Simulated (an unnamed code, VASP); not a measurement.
# Cross-check of SnO2 between VASP and the unnamed code, part 2 of 2

Wanted: the spread between two codes on one cell, functional and k mesh. Of the first pair: The cell is taken from a series of runs on this material, whose earlier steps may have relaxed, scaled, displaced or heated it; both programs get it as it stands.

VASP 6.6.1 and the unnamed code.

So far. Step 3 (VASP: single point, PBE, pair 1): The run ends at a pressure of -3.43 GPa, with forces up to 1.6 eV/Å. Step 6 (VASP: single point, PBE, start cell, pair 2): The run ends at a pressure of 1.19 GPa, with forces up to 0.28 eV/Å.

## (7) Side by side

What differs besides the data sets and the points named for the pairs above, as far as they apply: fixed occupations in the unnamed code, narrow Gaussian smearing in VASP. Total energies have different zeros and are not compared.

Forces (eV/Å; atoms numbered as in POSCAR):

| atom | unnamed code x, y, z | VASP x, y, z |
| --- | --- | --- |
| Sn1 | 0.000, 0.000, 0.000 | 0.000, 0.000, 0.000 |
| O2 | 0.000, 0.000, 0.213 | 0.000, 0.000, 0.277 |
| O3 | 0.000, 0.000, -0.213 | 0.000, 0.000, -0.277 |

The forces differ by 30 meV/Å r.m.s., which is 23.0 % of the r.m.s. force of 0.131 eV/Å (both taken over all components). Where the cell holds vacuum, a pressure given here is an average over it and none of the material.

## (8) the unnamed code: relaxation, PBE

The two programs are compared at the cell with which this relaxation starts, whose forces are those of its first step.

The structure compared here is the start of the unnamed-code relaxation; VASP solves that cell, so the two are compared at the walk's first step.

The input, input.yaml:

```yaml
crystal:
  lattice:
    - [3.1304587009, 0.0, 0.0]
    - [-1.5652293505, 2.7110567605, 0.0]
    - [0.0, 0.0, 28.308]
  atoms:
    - { symbol: Sn, position: [0.0, 0.0, 0.3532570298] }
    - { symbol: O, position: [0.3333333333, 0.6666666667, 0.3900252096] }
    - { symbol: O, position: [0.6666666667, 0.3333333333, 0.31648885] }
  periodic: [true, true, false]
kpoints:
  mp_grid: { grid: [9, 9, 1] }
hamiltonian:
  xc: pbe
  pseudopotentials: { kind: paw, paw: { folder: soft_1 } }
scf:
  occupations: { method: fixed }
output:
  forces: true
  stress: true
  eigenvalues: true
relax:
  adjacent_minimum: "off"
  f_tol: 0.001
  max_steps: 60
```

On the command line:

```sh
$ dft run input.yaml --threads 4 --pin off --max-ram 16384MiB --backend cpu --events-out ev --progress --plain --runs-dir out
```

Numbers of over 12 decimals in the logs are rounded to 6 here.

Log:

```text
[...]
Crystal: 3 atoms, lattice volume = 240.246 Å³
Basis set: ecut = 420 eV, 4655 PW (Γ), exchange–correlation on 48×48×384 points (8 copies of the dense FFT grid, shifted against one another)
Bands: 17, of which v1, the nominal top of the filled ones, is band 13 counted from 1 (12 counted from 0)
Symmetry: 12 space group operations
[...]
--- Relaxed structure (4 steps of the walk, 4 accepted, 0 SCFs on fresh bases) ---
  F+E_penalty+E_count = -7158.52573132 eV   max|allowed force component| = 5.042e-6 eV/Å
  cell:  # Å, volume = 240.2458 Å³
    - [3.130459, 2.886748758033544e-11, 0.0]
    - [-1.565229, 2.711057, 0.0]
    - [0.0, 0.0, 28.308]
  atoms:
    - { symbol: Sn, position: [0, 0, 0.3532570298] }
    - { symbol: O, position: [0.333333, 0.666667, 0.390556] }
    - { symbol: O, position: [0.666667, 0.333333, 0.315958] }
[key lines of the parts left out:]
SCF converged after 4 iterations
Free energy (F): -7158.525731 eV
Fermi energy:    -8.621578 eV
P = ½ c Tr σ = 5.5667 N/m
```

It took 3.9 s on 4 threads of Arm Neoverse V2, shared host; peak memory 0.47 GiB.

## (9) VASP: single point, PBE, start cell, pair 3

The same cell, functional and mesh now go to VASP, with its own data sets.

The input, INCAR:

```
SYSTEM = SnO2
PREC = Accurate
ENCUT = 520
EDIFF = 1E-06
NELM = 120
ISMEAR = 0
SIGMA = 0.01
LREAL = .FALSE.
ALGO = Normal
GGA = PE
NBANDS = 19
LORBIT = 11
LWAVE = .FALSE.
LCHARG = .FALSE.
ISIF = 2
LDIPOL = .TRUE.
IDIPOL = 3
DIPOL = 0.5 0.5 0.353
LVHAR = .TRUE.
LASPH = .TRUE.
GGA_COMPAT = .FALSE.
EFERMI = MIDGAP
NELMDL = -8
KPAR = 2
```

The input, POSCAR:

```
SnO2
1.0
    3.1304587009      0.0000000000      0.0000000000
   -1.5652293505      2.7110567605      0.0000000000
    0.0000000000      0.0000000000     28.3080000000
Sn O
1 2
Direct
    0.0000000000      0.0000000000      0.3532570298
    0.3333333333      0.6666666667      0.3900252225
    0.6666666667      0.3333333333      0.3164888370
```

The input, KPOINTS:

```
Automatic mesh
0
Gamma
9 9 1
0 0 0
```

The projector-augmented-wave data sets are Sn_d and O (PBE family, release 64).

On the command line:

```sh
$ mpirun -np 2 vasp_std
```

Log:

```text
[... set-up lines as in an earlier step ...]
 entering main loop
       N       E                     dE             d eps       ncg     rms          rms(c)
DAV:   1     0.239812754825E+03    0.23981E+03   -0.11751E+04   520   0.112E+03
DAV:   2     0.143166016053E+02   -0.22550E+03   -0.21604E+03   609   0.276E+02
DAV:   3    -0.201758818199E+02   -0.34492E+02   -0.34415E+02   603   0.132E+02
DAV:   4    -0.210303595910E+02   -0.85448E+00   -0.85399E+00   650   0.242E+01
[...]
DAV:  22    -0.180779407089E+02   -0.23355E-05   -0.31576E-08   528   0.102E-03    0.199E-04
DAV:  23    -0.180779422471E+02   -0.15382E-05   -0.13505E-08   463   0.750E-04    0.819E-05
DAV:  24    -0.180779427256E+02   -0.47849E-06   -0.45005E-09   479   0.373E-04
   1 F= -.18077943E+02 E0= -.18077943E+02  d E =0.000000E+00
```

From OUTCAR (step 9):

```text
  Total        3.5245692      3.5245692      0.5529417     -0.0000000     -0.0000000     -0.0000000
  in kB       23.5050318     23.5050318      3.6875178     -0.0000000     -0.0000000     -0.0000000
  external PRESSURE =      16.8991938 kB  Pullay stress =       0.0000000 kB

 POSITION                                       TOTAL-FORCE (eV/Angst)
 -----------------------------------------------------------------------------------
      0.00000      0.00000     10.00000        -0.000000      0.000000     -0.000000
     -0.00000      1.80737     11.04083         0.000000      0.000000      0.292320
      1.56523      0.90369      8.95917        -0.000000     -0.000000     -0.292320
 -----------------------------------------------------------------------------------
    total drift:                                0.000000     -0.000000      0.000111

  FREE ENERGIE OF THE ION-ELECTRON SYSTEM (eV)
  ---------------------------------------------------
  free  energy   TOTEN  =       -18.0779427256 eV

  energy  without entropy=      -18.0779427256  energy(sigma->0) =      -18.07794273

[... 1 part as in an earlier step ...]

[... 2 further parts left out ...]
[key lines of the parts left out:]
E-fermi :  -4.9240
```

The run ends at a pressure of 1.69 GPa, with forces up to 0.29 eV/Å.

## (10) Comparison

Forces (eV/Å; atoms numbered as in POSCAR):

| atom | unnamed code x, y, z | VASP x, y, z |
| --- | --- | --- |
| Sn1 | 0.000, 0.000, 0.000 | 0.000, 0.000, 0.000 |
| O2 | 0.000, 0.000, 0.224 | 0.000, 0.000, 0.292 |
| O3 | 0.000, 0.000, -0.224 | 0.000, 0.000, -0.292 |

The forces differ by 32 meV/Å r.m.s., which is 23.3 % of the r.m.s. force of 0.138 eV/Å (both taken over all components). Where the cell holds vacuum, a pressure given here is an average over it and none of the material.

## (11) Results

| Quantity | Value |
| --- | --- |
| r.m.s. force difference (single point, PBE, pair 1) | 2.9 % of the r.m.s. force |
| r.m.s. force difference (single point, PBE, start cell, pair 2) | 30 meV/Å |
| r.m.s. force difference (single point, PBE, start cell, pair 3) | 32 meV/Å |

What this shows: The r.m.s. force difference is 32 meV/Å (single point, PBE, start cell, pair 3), beyond the 12 meV/Å picked in this series as the mark of a large difference. What causes the difference of the single point, PBE, start cell, pair 2 pair stays open here. What causes the difference of the single point, PBE, start cell, pair 3 pair stays open here. 12 further pairs of this series are not shown here. How closely two codes agree says nothing of how well the functional describes the real material.

[Lines on the potential files, build, host, timing and source positions are cut from VASP's logs without a mark.]

[Logs are printed without paths, hosts, clocks, repeated set-up lines and the standing remarks that a program may print on its own settings, such as how far it seeks lower states.]

[Hosts, paths, dates, database ids (printed as entryN), source tags and the programs' standing remarks are cut or masked in the printed files.]

[VASP runs that did not converge can be left out without a line of their own.]
